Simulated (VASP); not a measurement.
# Cr in VASP: single point with PBE

Aim: the single point of Cr with PBE.

All numbers are computed with VASP 6.6.1; they aren't measurements. Logs are shortened: lines on timing, memory, paths and dates and some standing lists are left out, and cuts for length are marked.

## 1. The slab as given

The cell holds a slab with vacuum, 1 atom: a = 2.560 Å, b = 2.560 Å, c = 14.000 Å, α = 90.00°, β = 90.00°, γ = 90.00°.

The cell was built by a generator and needn't be a form met in nature.

## 2. Single point, PBE

INCAR

```
SYSTEM = Cr
PREC = Accurate
ENCUT = 520
EDIFF = 1E-7
ISMEAR = -1
SIGMA = 0.05
LREAL = .False.
LASPH = .True.
NELM = 60
ALGO = Normal
ISIF = 2
LWAVE = .False.
LCHARG = .False.
GGA = PE
NBANDS = 12
```

KPOINTS

```
Automatic mesh
0
Gamma
  21 21 1
  0 0 0
```

POSCAR

```
Cr
1.0
    2.5600000000      0.0000000000      0.0000000000
    0.0000000000      2.5600000000      0.0000000000
    0.0000000000      0.0000000000     14.0000000000
Cr
1
Direct
    0.0000000000      0.0000000000      0.5000000000
```

Potentials or basis: VASP PAW PBE potentials, release 64 (Cr_pv).

The run is started by

```console
cat potpaw_PBE.64/Cr_pv/POTCAR > POTCAR
mpirun -np 1 vasp_std > vasp.out
```

OUTCAR:

```text
SYSTEM = Cr
   PREC = Accurate
   ENCUT = 520
   EDIFF = 1E-7
   ISMEAR = -1
   LREAL = .False.
   LASPH = .True.
   NELM = 60
   ISIF = 2
   GGA = PE

 ion  position               nearest neighbor table
   1  0.000  0.000  0.500-

  LATTYP: Found a simple tetragonal cell.
 ALAT       =     2.5600000000
 C/A-ratio  =     5.4687500000

  Lattice vectors:

 A1 = (   2.5600000000,   0.0000000000,   0.0000000000)
 A2 = (   0.0000000000,   2.5600000000,   0.0000000000)
 A3 = (   0.0000000000,   0.0000000000,  14.0000000000)

Analysis of symmetry for initial positions (statically):
=====================================================================
 Subroutine PRICEL returns:
 Original cell was already a primitive cell.

 Routine SETGRP: Setting up the symmetry group for a
 simple tetragonal supercell.

 Subroutine GETGRP returns: Found 16 space group operations
 (whereof 16 operations were pure point group operations)
 out of a pool of 16 trial point group operations.

The static configuration has the point symmetry D_4h.

Analysis of symmetry for dynamics (positions and initial velocities):
=====================================================================
 Subroutine PRICEL returns:
 Original cell was already a primitive cell.

 Routine SETGRP: Setting up the symmetry group for a
 simple tetragonal supercell.

 Subroutine GETGRP returns: Found 16 space group operations
 (whereof 16 operations were pure point group operations)
 out of a pool of 16 trial point group operations.

The dynamic configuration has the point symmetry D_4h.

 Subroutine INISYM returns: Found 16 space group operations
 (whereof 16 operations are pure point group operations),
 and found     1 'primitive' translations

----------------------------------------------------------------------------------------

                                     Primitive cell

  volume of cell :      91.7504

  direct lattice vectors                    reciprocal lattice vectors
     2.560000000  0.000000000  0.000000000     0.390625000  0.000000000  0.000000000
     0.000000000  2.560000000  0.000000000     0.000000000  0.390625000  0.000000000
     0.000000000  0.000000000 14.000000000     0.000000000  0.000000000  0.071428571

  length of vectors
     2.560000000  2.560000000 14.000000000     0.390625000  0.390625000  0.071428571

  position of ions in fractional coordinates (direct lattice)
     0.000000000  0.000000000  0.500000000

  ion indices of the primitive-cell ions
   primitive index   ion index
                 1           1

----------------------------------------------------------------------------------------

 KPOINTS: Automatic mesh

Automatic generation of k-mesh.
 Grid dimensions read from file:
 generate k-points for:   21   21    1

 Generating k-lattice:

  Cartesian coordinates                     Fractional coordinates (reciprocal lattice)
     0.018601190  0.000000000  0.000000000     0.047619048  0.000000000  0.000000000
     0.000000000  0.018601190  0.000000000     0.000000000  0.047619048  0.000000000
     0.000000000  0.000000000  0.071428571     0.000000000  0.000000000  1.000000000

  Length of vectors
     0.018601190  0.018601190  0.071428571

  Shift w.r.t. Gamma in fractional coordinates (k-lattice)
     0.000000000  0.000000000  0.000000000

 Subroutine IBZKPT returns following result:
 ===========================================

 Found     66 irreducible k-points:

 Following reciprocal coordinates:
            Coordinates               Weight
  0.000000  0.000000  0.000000      1.000000
  0.047619  0.000000  0.000000      4.000000
  0.095238  0.000000  0.000000      4.000000
  0.142857  0.000000  0.000000      4.000000
  0.190476  0.000000  0.000000      4.000000
  0.238095  0.000000  0.000000      4.000000
[... 16 lines left out ...]
  0.142857  0.095238  0.000000      8.000000
  0.190476  0.095238  0.000000      8.000000
 [... further k-points ...]
   k-points           NKPTS =     66   k-points in BZ     NKDIM =     66   number of bands    NBANDS=     12
   number of dos      NEDOS =    301   number of ions     NIONS =      1
   total plane-waves  NPLWV =  43200
   dimension x,y,z NGX =    20 NGY =   20 NGZ =  108
   dimension x,y,z NGXF=    40 NGYF=   40 NGZF=  216
   ions per type =               1
   NGX,Y,Z   is equivalent  to a cutoff of  12.99, 12.99, 12.82 a.u.
   NGXF,Y,Z  is equivalent  to a cutoff of  25.98, 25.98, 25.65 a.u.
 SYSTEM =  Cr
   PREC   = accura    normal or accurate (medium, high low for compatibility)
   ISTART =      0    job   : 0-new  1-cont  2-samecut
   ICHARG =      2    charge: 1-file 2-atom 10-const
   ISPIN  =      1    spin polarized calculation?
   LNONCOLLINEAR =      F non collinear calculations
   LSORBIT =      F    spin-orbit coupling
   LASPH  =      T    aspherical Exc in radial PAW
   ENCUT  =  520.0 eV  38.22 Ry    6.18 a.u.   4.76  4.76 26.03*2*pi/ulx,y,z
   NELM   =     60;   NELMIN=  2; NELMDL= -5     # of ELM steps
   EDIFF  = 0.1E-06   stopping-criterion for ELM
   LREAL  =      F    real-space projection
   EDIFFG = 0.1E-05   stopping-criterion for IOM
   NSW    =      0    number of steps for IOM
   IBRION =     -1    ionic relax: 0-MD 1-quasi-New 2-CG
   NFREE  =      0    steps in history (QN), initial steepest desc. (CG)
   ISIF   =      2    stress and relaxation
   ISYM   =      2    0-nonsym 1-usesym 2-fastsym
   POTIM  = 0.5000    time-step for ionic-motion
   TEBEG  =    0.0;   TEEND  =   0.0 temperature during run
   PSTRESS=    0.0 pullay stress
   NELECT =      12.0000    total number of electrons
   NUPDOWN=      -1.0000    fix difference up-down
   EMIN   =  10.00;   EMAX   =-10.00  energy-range for DOS
   EFERMI =   0.00;   METHOD = LEGACY
   ISMEAR =    -1;   SIGMA  =   0.05  broadening in eV -4-tet -1-fermi 0-gaus
   EFERMI_NEDOS =   21; number of points for ismear=-14 and -15
   IALGO  =     38    algorithm
   IMIX   =      4    mixing-type and parameters
     AMIX     =   0.40;   BMIX     =  1.00
     AMIX_MAG =   1.60;   BMIX_MAG =  1.00
  volume/ion in A,a.u.               =      91.75       619.16
  Fermi-wavevector in a.u.,A,eV,Ry     =   0.830997  1.570356  9.395576  0.690555
  Thomas-Fermi vector in A             =   1.943809
   LORBIT       =      0    0 simple, 1 ext, 2 COOP (PROOUT), +10 PAW based schemes
   GGA     = PE    functional components
   LHFCALC =     F    Hartree Fock is set to
   AEXX    =    0.0000 exact exchange contribution
   IVDW    =     0    specifies the selected vdW correction
   LEPSILON=     F    determine dielectric tensor
   LRPA    =     F    only Hartree local field effects (RPA)
 non-spin polarized calculation
  energy-cutoff  :      520.00
  volume of cell :       91.75
 maximum number of plane-waves:      2491
 NGX is ok and might be reduce to    20
   NGX =  9   NGY =  9   NGZ = 53

 number of electron      11.9999994 magnetization

 Free energy of the ion-electron system (eV)
  ---------------------------------------------------
  ext. energy  EPLUGINS =         0.00000000
  ---------------------------------------------------
  free energy    TOTEN  =        -6.34204025 eV

  energy without entropy =       -6.31482747  energy(sigma->0) =       -6.32843386

 E-fermi :  -2.6302     XC(G=0):  -3.3508

 val. band max:       -2.6357685866   @ k =   0.1429   0.0000   0.0000
 cond. band min:      -2.6275355855   @ k =   0.2857   0.0952   0.0000
 fundamental gap:      0.0082330010
 Fermi energy:        -2.6302433949

 k-point     1 :       0.0000    0.0000    0.0000
  band No.  band energies     occupation
      1     -45.6212      2.00000
      2     -45.1952      2.00000
      3     -45.1952      2.00000
      4      -6.8654      2.00000
      5      -4.4051      2.00000
      6      -3.3871      2.00000
      7      -1.9513      0.00000
      8      -1.4736      0.00000
      9      -1.4736      0.00000
     10      -0.6504      0.00000
     11       1.6699      0.00000
     12       2.6531      0.00000

 k-point     2 :       0.0476    0.0000    0.0000
  band No.  band energies     occupation
      1     -45.6202      2.00000
      2     -45.2052      2.00000
      3     -45.1943      2.00000
      4      -6.8036      2.00000
      5      -4.3749      2.00000
      6      -3.3654      2.00000
      7      -2.0965      0.00005
      8      -1.4694      0.00000
      9      -1.3153      0.00000
     10      -0.6811      0.00000
     11       1.7190      0.00000
     12       2.7121      0.00000

 k-point     3 :       0.0952    0.0000    0.0000
  band No.  band energies     occupation
      1     -45.6172      2.00000
      2     -45.2342      2.00000
      3     -45.1919      2.00000
      4      -6.6219      2.00000
      5      -4.2851      2.00000
      6      -3.3009      2.00000
      7      -2.3564      0.00832
      8      -1.4572      0.00000
      9      -1.0108      0.00000
     10      -0.7695      0.00000
     11       1.8663      0.00000
     12       2.8870      0.00000

 k-point     4 :       0.1429    0.0000    0.0000
  band No.  band energies     occupation
      1     -45.6124      2.00000
      2     -45.2795      2.00000
      3     -45.1881      2.00000
      4      -6.3316      2.00000
      5      -4.1368      2.00000
      6      -3.1954      1.99998
      7      -2.6358      1.05520
      8      -1.4379      0.00000
      9      -0.9051      0.00000
     10      -0.6417      0.00000
     11       2.1119      0.00000
     12       3.1731      0.00000

 k-point     5 :       0.1905    0.0000    0.0000
  band No.  band energies     occupation
      1     -45.6063      2.00000
      2     -45.3369      2.00000
      3     -45.1832      2.00000
      4      -5.9539      2.00000
      5      -3.9292      2.00000
      6      -3.0521      1.99957
      7      -2.9144      1.99321
      8      -1.4133      0.00000
      9      -1.0728      0.00000
     10      -0.2104      0.00000
     11       2.4556      0.00000
     12       3.5644      0.00000
[... 228 lines left out ...]
      1     -45.6317      2.00000
      2     -45.5733      2.00000
      3     -45.1672      2.00000
      4      -4.1199      2.00000
      5      -3.9446      2.00000
      6      -2.2028      0.00039
      7      -2.1451      0.00012
      8      -1.3423      0.00000
      9      -0.8636      0.00000
     10       3.2062      0.00000
     11       3.6067      0.00000
     12       4.9981      0.00000

 k-point    22 :       0.0952    0.0952    0.0000
  band No.  band energies     occupation
      1     -45.6131      2.00000
      2     -45.2325      2.00000
      3     -45.2291      2.00000
      4      -6.3783      2.00000
      5      -4.1646      2.00000
      6      -3.2196      1.99998
      7      -2.5005      0.13884
      8      -1.6298      0.00000
      9      -0.8926      0.00000
     10      -0.6160      0.00000
     11       2.0637      0.00000
     12       3.1197      0.00000

 k-point    23 :       0.1429    0.0952    0.0000
  band No.  band energies     occupation
      1     -45.6083      2.00000
      2     -45.2761      2.00000
      3     -45.2267      2.00000
      4      -6.0884      2.00000
      5      -4.0162      2.00000
      6      -3.1200      1.99989
      7      -2.6818      1.47410
      8      -1.6763      0.00000
      9      -1.0306      0.00000
     10      -0.2750      0.00000
     11       2.3104      0.00000
     12       3.4045      0.00000

 k-point    24 :       0.1905    0.0952    0.0000
  band No.  band energies     occupation
      1     -45.6023      2.00000
      2     -45.3332      2.00000
      3     -45.2216      2.00000
      4      -5.7124      2.00000
      5      -3.8107      2.00000
      6      -2.9844      1.99832
      7      -2.9071      1.99216
      8      -1.6762      0.00000
      9      -1.1960      0.00000
     10       0.1332      0.00000
     11       2.6558      0.00000
     12       3.7945      0.00000

 [... further k-points ...]
[... 5 lines left out ...]
  --------------------------------------------------------------------------------------
  -------------------------------------------------------------------------------------
  Total       -4.8488516     -4.8488516     -0.0068054      0.0000000      0.0000000      0.0000000
  in kB      -84.6723292    -84.6723292     -0.1188391      0.0000000      0.0000000      0.0000000
  external PRESSURE =     -56.4878325 kB  Pullay stress =       0.0000000 kB

 VOLUME and BASIS-vectors are now :
 -----------------------------------------------------------------------------
  energy-cutoff  :      520.00
  volume of cell :       91.75
      direct lattice vectors                 reciprocal lattice vectors
     2.560000000  0.000000000  0.000000000     0.390625000  0.000000000  0.000000000
     0.000000000  2.560000000  0.000000000     0.000000000  0.390625000  0.000000000
     0.000000000  0.000000000 14.000000000     0.000000000  0.000000000  0.071428571

 POSITION                                       TOTAL-FORCE (eV/Angst)
 -----------------------------------------------------------------------------------
      0.00000      0.00000      7.00000         0.000000      0.000000      0.000000
 -----------------------------------------------------------------------------------
    total drift:                               -0.000000      0.000000      0.000000

  FREE ENERGIE OF THE ION-ELECTRON SYSTEM (eV)
  ---------------------------------------------------
  free  energy   TOTEN  =        -6.3420402490 eV

  energy  without entropy=       -6.3148274745  energy(sigma->0) =       -6.32843386
```

Wall time 59 s (1 thread of Intel Xeon Platinum 8488C (Sapphire Rapids), shared host); peak memory 0.23 GiB.

Results:

```
Free energy            : -6.3420 eV
Band gap on the k mesh : none (metal or under the smearing width)
```

Caveat: the run has no spin polarisation. Spin polarisation is off, so any magnetic state and its effect on volume and gap are missing.
